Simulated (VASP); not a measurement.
Data:

```
TiB2
1.0
    1.51551    -2.67743     0.00000
    1.51551     2.67743     0.00000
    0.00000     0.00000     3.29272
Ti B
1 2
Cartesian
  0.00000   0.00000   0.00000
  1.51551   0.89116   1.64636
  1.51551  -0.89116   1.64636
```

All values below come from PBE GGA, VASP's PBE PAW potentials (set 64) (plane waves; VASP). Run with 600 eV cut-off, 10×10×10 Γ-centred mesh, first-order Methfessel-Paxton smearing of 0.10 eV, potentials Ti_sv B.

Problem. Give the stress tensor in GPa (positive for a compressed cell).

Solution. 
```
 -3.12    0.00    0.00
  0.00  -13.32    0.00
  0.00    0.00  -10.15
```
The pressure is its mean diagonal, -8.86 GPa.

The compound is TiB2 in the AlB2 type structure. This cell was strained or had an atom moved on purpose. Symmetry was kept, so distortions that lower it aren't found.
